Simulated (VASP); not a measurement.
# YP (I-4m2) in VASP: single point with r2SCAN

Aim: the single point of YP with r2SCAN.

Program: VASP 6.6.1. These are calculated values, not measurements. Logs are shortened: lines on timing, memory, paths and dates and some standing lists are left out, and cuts for length are marked.

**1. The cell of the first run**

The structure is tetragonal, space group I-4m2 (No. 119). The conventional cell has a = 4.677 Å, b = 4.677 Å, c = 6.290 Å, α = 90.00°, β = 90.00°, γ = 90.00°. Within 3.7 Å of Y (site symmetry -4m2) lie 4 P at 2.82 Å. Within 3.7 Å of P (site symmetry -4m2) lie 4 Y at 2.82 Å.

**2. Single point, r2SCAN (biaxial xy strain +5.2%)**

POSCAR

```
YP
1.0
    0.0000000000      3.3074866515      3.1448955515
    3.3074866515      0.0000000000      3.1448955515
    3.3074866515      3.3074866515      0.0000000000
Y P
1 1
Direct
    0.0000000000      0.0000000000      0.0000000000
    0.2500000000      0.2500000000      0.2500000000
```

INCAR.step1

```
SYSTEM = YP
  PREC = Accurate
  ENCUT = 550
  ISMEAR = 0
  SIGMA = 0.01
  LREAL = .FALSE.
  LASPH = .TRUE.
  NELM = 120
  NBANDS = 15
  GGA = PE
  ALGO = Normal
  EDIFF = 1E-5
  LWAVE = .TRUE.
  LCHARG = .FALSE.
  GGA_COMPAT = .FALSE.
```

INCAR.step2

```
SYSTEM = YP
  PREC = Accurate
  ENCUT = 550
  EDIFF = 1E-6
  ISMEAR = 0
  SIGMA = 0.01
  LREAL = .FALSE.
  LASPH = .TRUE.
  NELM = 120
  ALGO = Normal
  ISIF = 2
  LWAVE = .FALSE.
  LCHARG = .FALSE.
  METAGGA = R2SCAN
  LMIXTAU = .TRUE.
  NBANDS = 15
  ISTART = 1
  GGA_COMPAT = .FALSE.
```

KPOINTS

```
regular mesh
0
G
  8 8 8
  0 0 0
```

Potentials or basis: VASP PAW PBE potentials, release 64 (Y_sv, P).

The run is started by

```sh
cat potpaw_PBE.64/Y_sv/POTCAR potpaw_PBE.64/P/POTCAR > POTCAR
cp INCAR.step1 INCAR
mpirun -np 1 vasp_std > vasp.out
cp INCAR.step2 INCAR
mpirun -np 1 vasp_std > vasp.out
```

OUTCAR:

```text
SYSTEM = YP
   PREC = Accurate
   ENCUT = 550
   EDIFF = 1E-6
   ISMEAR = 0
   LREAL = .FALSE.
   LASPH = .TRUE.
   NELM = 120
   ISIF = 2
   METAGGA = R2SCAN
   ISTART = 1

 ion  position               nearest neighbor table
   1  0.000  0.000  0.000-   2 2.82   2 2.82   2 2.82   2 2.82
   2  0.250  0.250  0.250-   1 2.82   1 2.82   1 2.82   1 2.82

  LATTYP: Found a body centered tetragonal cell.
 ALAT       =     4.6774924799
 C/A-ratio  =     1.3446929375

  Lattice vectors:

 A1 = (   0.0000000000,  -3.3074866515,  -3.1448955515)
 A2 = (   0.0000000000,   3.3074866515,  -3.1448955515)
 A3 = (   3.3074866515,   0.0000000000,   3.1448955515)

Analysis of symmetry for initial positions (statically):
=====================================================================
 Subroutine PRICEL returns:
 Original cell was already a primitive cell.

 Routine SETGRP: Setting up the symmetry group for a
 body centered tetragonal supercell.

 Subroutine GETGRP returns: Found  8 space group operations
 (whereof  8 operations were pure point group operations)
 out of a pool of 16 trial point group operations.

The static configuration has the point symmetry D_2d.

Analysis of symmetry for dynamics (positions and initial velocities):
=====================================================================
 Subroutine PRICEL returns:
 Original cell was already a primitive cell.

 Routine SETGRP: Setting up the symmetry group for a
 body centered tetragonal supercell.

 Subroutine GETGRP returns: Found  8 space group operations
 (whereof  8 operations were pure point group operations)
 out of a pool of 16 trial point group operations.

The dynamic configuration has the point symmetry D_2d.

 Subroutine INISYM returns: Found  8 space group operations
 (whereof  8 operations are pure point group operations),
 and found     1 'primitive' translations

----------------------------------------------------------------------------------------

                                     Primitive cell

  volume of cell :      68.8070

  direct lattice vectors                    reciprocal lattice vectors
     0.000000000  3.307486652  3.144895551    -0.151172190  0.151172190  0.158987792
     3.307486652  0.000000000  3.144895551     0.151172190 -0.151172190  0.158987792
     3.307486652  3.307486652  0.000000000     0.151172190  0.151172190 -0.158987792

  length of vectors
     4.563971514  4.563971514  4.677492480     0.266426688  0.266426688  0.266426688

  position of ions in fractional coordinates (direct lattice)
     0.000000000  0.000000000  0.000000000
     0.250000000  0.250000000  0.250000000

  ion indices of the primitive-cell ions
   primitive index   ion index
                 1           1
                 2           2

----------------------------------------------------------------------------------------

 KPOINTS: regular mesh

Automatic generation of k-mesh.
 Grid dimensions read from file:
 generate k-points for:    8    8    8

 Generating k-lattice:

  Cartesian coordinates                     Fractional coordinates (reciprocal lattice)
    -0.018896524  0.018896524  0.019873474     0.125000000  0.000000000  0.000000000
     0.018896524 -0.018896524  0.019873474     0.000000000  0.125000000  0.000000000
     0.018896524  0.018896524 -0.019873474    -0.000000000 -0.000000000  0.125000000

  Length of vectors
     0.033303336  0.033303336  0.033303336

  Shift w.r.t. Gamma in fractional coordinates (k-lattice)
     0.000000000  0.000000000  0.000000000

 Subroutine IBZKPT returns following result:
 ===========================================

 Found     59 irreducible k-points:

 Following reciprocal coordinates:
            Coordinates               Weight
  0.000000  0.000000  0.000000      1.000000
  0.125000  0.000000  0.000000      8.000000
  0.250000  0.000000  0.000000      8.000000
  0.375000  0.000000  0.000000      8.000000
  0.500000  0.000000  0.000000      4.000000
  0.125000  0.125000  0.000000      2.000000
[... 16 lines left out ...]
  0.250000  0.000000  0.125000     16.000000
  0.375000  0.000000  0.125000     16.000000
 [... further k-points ...]
   k-points           NKPTS =     59   k-points in BZ     NKDIM =     59   number of bands    NBANDS=     15
   number of dos      NEDOS =    301   number of ions     NIONS =      2
   total plane-waves  NPLWV =  46656
   dimension x,y,z NGX =    36 NGY =   36 NGZ =   36
   dimension x,y,z NGXF=    72 NGYF=   72 NGZF=   72
   ions per type =               1   1
   NGX,Y,Z   is equivalent  to a cutoff of  13.11, 13.11, 12.80 a.u.
   NGXF,Y,Z  is equivalent  to a cutoff of  26.23, 26.23, 25.59 a.u.
 SYSTEM =  YP
   PREC   = accura    normal or accurate (medium, high low for compatibility)
   ISTART =      1    job   : 0-new  1-cont  2-samecut
   ICHARG =      0    charge: 1-file 2-atom 10-const
   ISPIN  =      1    spin polarized calculation?
   LNONCOLLINEAR =      F non collinear calculations
   LSORBIT =      F    spin-orbit coupling
   LASPH  =      T    aspherical Exc in radial PAW
   ENCUT  =  550.0 eV  40.42 Ry    6.36 a.u.   8.73  8.73  8.94*2*pi/ulx,y,z
   NELM   =    120;   NELMIN=  2; NELMDL=  0     # of ELM steps
   EDIFF  = 0.1E-05   stopping-criterion for ELM
   LREAL  =      F    real-space projection
   EDIFFG = 0.1E-04   stopping-criterion for IOM
   NSW    =      0    number of steps for IOM
   IBRION =     -1    ionic relax: 0-MD 1-quasi-New 2-CG
   NFREE  =      0    steps in history (QN), initial steepest desc. (CG)
   ISIF   =      2    stress and relaxation
   ISYM   =      2    0-nonsym 1-usesym 2-fastsym
   POTIM  = 0.5000    time-step for ionic-motion
   TEBEG  =    0.0;   TEEND  =   0.0 temperature during run
   PSTRESS=    0.0 pullay stress
   NELECT =      16.0000    total number of electrons
   NUPDOWN=      -1.0000    fix difference up-down
   EMIN   =  10.00;   EMAX   =-10.00  energy-range for DOS
   EFERMI =   0.00;   METHOD = LEGACY
   ISMEAR =     0;   SIGMA  =   0.01  broadening in eV -4-tet -1-fermi 0-gaus
   EFERMI_NEDOS =   21; number of points for ismear=-14 and -15
   IALGO  =     38    algorithm
   IMIX   =      4    mixing-type and parameters
     AMIX     =   0.40;   BMIX     =  1.00
     AMIX_MAG =   1.60;   BMIX_MAG =  1.00
  volume/ion in A,a.u.               =      34.40       232.17
  Fermi-wavevector in a.u.,A,eV,Ry     =   1.006709  1.902404 13.789006  1.013463
  Thomas-Fermi vector in A             =   2.139469
   LORBIT       =      0    0 simple, 1 ext, 2 COOP (PROOUT), +10 PAW based schemes
   METAGGA = R2SCAN    functional components
   LHFCALC =     F    Hartree Fock is set to
   AEXX    =    0.0000 exact exchange contribution
   IVDW    =     0    specifies the selected vdW correction
   LEPSILON=     F    determine dielectric tensor
   LRPA    =     F    only Hartree local field effects (RPA)
 non-spin polarized calculation
 Gauss-broadening in eV      SIGMA  =   0.01
  energy-cutoff  :      550.00
  volume of cell :       68.81
 maximum number of plane-waves:      2044
   NGX = 17   NGY = 17   NGZ = 17

 number of electron      16.0000000 magnetization

 Free energy of the ion-electron system (eV)
  ---------------------------------------------------
  ext. energy  EPLUGINS =         0.00000000
  ---------------------------------------------------
  free energy    TOTEN  =       -31.78045628 eV

  energy without entropy =      -31.78045628  energy(sigma->0) =      -31.78045628

 E-fermi :   0.9249     XC(G=0):  -8.5104

 val. band max:        0.8315218424   @ k =   0.5000   0.0000   0.5000
 cond. band min:       2.7148431309   @ k =   0.5000   0.0000   0.5000
 fundamental gap:      1.8833212885
 Fermi energy:         0.9249158261

 k-point     1 :       0.0000    0.0000    0.0000
  band No.  band energies     occupation
      1     -42.5942      2.00000
      2     -21.8821      2.00000
      3     -21.8596      2.00000
      4     -21.8596      2.00000
      5      -7.8997      2.00000
      6       0.0830      2.00000
      7       0.0830      2.00000
      8       0.1557      2.00000
      9       3.9001      0.00000
     10       4.2977      0.00000
     11       4.6095      0.00000
     12       7.5940      0.00000
     13       7.5940      0.00000
     14       7.8733      0.00000
     15       9.5603      0.00000

 k-point     2 :       0.1250    0.0000    0.0000
  band No.  band energies     occupation
      1     -42.5938      2.00000
      2     -21.8868      2.00000
      3     -21.8649      2.00000
      4     -21.8611      2.00000
      5      -7.8252      2.00000
      6      -0.1208      2.00000
      7       0.1224      2.00000
      8       0.1892      2.00000
      9       4.2377      0.00000
     10       4.3194      0.00000
     11       4.5744      0.00000
     12       7.2712      0.00000
     13       7.6804      0.00000
     14       7.8107      0.00000
     15       9.0164      0.00000

 k-point     3 :       0.2500    0.0000    0.0000
  band No.  band energies     occupation
      1     -42.5929      2.00000
      2     -21.9032      2.00000
      3     -21.8726      2.00000
      4     -21.8648      2.00000
      5      -7.6424      2.00000
      6      -0.4944      2.00000
      7       0.2064      2.00000
      8       0.3116      2.00000
      9       4.2375      0.00000
     10       4.3768      0.00000
     11       5.2375      0.00000
     12       6.4654      0.00000
     13       7.3806      0.00000
     14       7.4291      0.00000
     15       8.3078      0.00000
[... 343 lines left out ...]
 k-point    23 :       0.2500    0.0000    0.1250
  band No.  band energies     occupation
      1     -42.5930      2.00000
      2     -21.8954      2.00000
      3     -21.8776      2.00000
      4     -21.8653      2.00000
      5      -7.6561      2.00000
      6      -0.4769      2.00000
      7       0.2175      2.00000
      8       0.3392      2.00000
      9       3.7824      0.00000
     10       4.6709      0.00000
     11       5.3300      0.00000
     12       6.5187      0.00000
     13       7.0838      0.00000
     14       7.5700      0.00000
     15       8.8376      0.00000

 k-point    24 :       0.3750    0.0000    0.1250
  band No.  band energies     occupation
      1     -42.5922      2.00000
      2     -21.9146      2.00000
      3     -21.8816      2.00000
      4     -21.8698      2.00000
      5      -7.4697      2.00000
      6      -0.6636      2.00000
      7       0.2384      2.00000
      8       0.4384      2.00000
      9       3.8715      0.00000
     10       4.7572      0.00000
     11       5.0016      0.00000
     12       6.3449      0.00000
     13       6.6356      0.00000
     14       7.2551      0.00000
     15       8.8995      0.00000

 [... further k-points ...]

------------------------ aborting loop because EDIFF is reached ----------------------------------------

  FORCE on cell =-STRESS in cart. coord.  units (eV):
  Direction    XX          YY          ZZ          XY          YZ          ZX
  --------------------------------------------------------------------------------------
  -------------------------------------------------------------------------------------
  Total       -2.2913282     -2.2913282     -1.9663862      0.0000000      0.0000000      0.0000000
  in kB      -53.3538118    -53.3538118    -45.7875056      0.0000000      0.0000000      0.0000000
  external PRESSURE =     -50.8317097 kB  Pullay stress =       0.0000000 kB

 VOLUME and BASIS-vectors are now :
 -----------------------------------------------------------------------------
  energy-cutoff  :      550.00
  volume of cell :       68.81
      direct lattice vectors                 reciprocal lattice vectors
     0.000000000  3.307486652  3.144895551    -0.151172190  0.151172190  0.158987792
     3.307486652  0.000000000  3.144895551     0.151172190 -0.151172190  0.158987792
     3.307486652  3.307486652  0.000000000     0.151172190  0.151172190 -0.158987792

 POSITION                                       TOTAL-FORCE (eV/Angst)
 -----------------------------------------------------------------------------------
      0.00000      0.00000      0.00000         0.000000      0.000000      0.000000
      1.65374      1.65374      1.57245        -0.000000     -0.000000      0.000000
 -----------------------------------------------------------------------------------
    total drift:                                0.000000      0.000000      0.000000

  FREE ENERGIE OF THE ION-ELECTRON SYSTEM (eV)
  ---------------------------------------------------
  free  energy   TOTEN  =       -31.7804562818 eV

  energy  without entropy=      -31.7804562818  energy(sigma->0) =      -31.78045628
```

It took 3.2 min on 1 thread of Intel Xeon (Emerald Rapids), shared host; peak memory 0.27 GiB.

What came out:

```
Free energy            : -31.7805 eV
Pressure               : -5.1 GPa
Band gap on the k mesh : 1.88 eV
```

Caveat: the cell differs from its parent crystal (biaxial xy strain +5.2%); the cell stands under tension; the structure was generated, so it needn't be the stable form of YP; the PAW data sets were made with another functional, which shifts forces and pressure a little. A k mesh can miss the band edges.
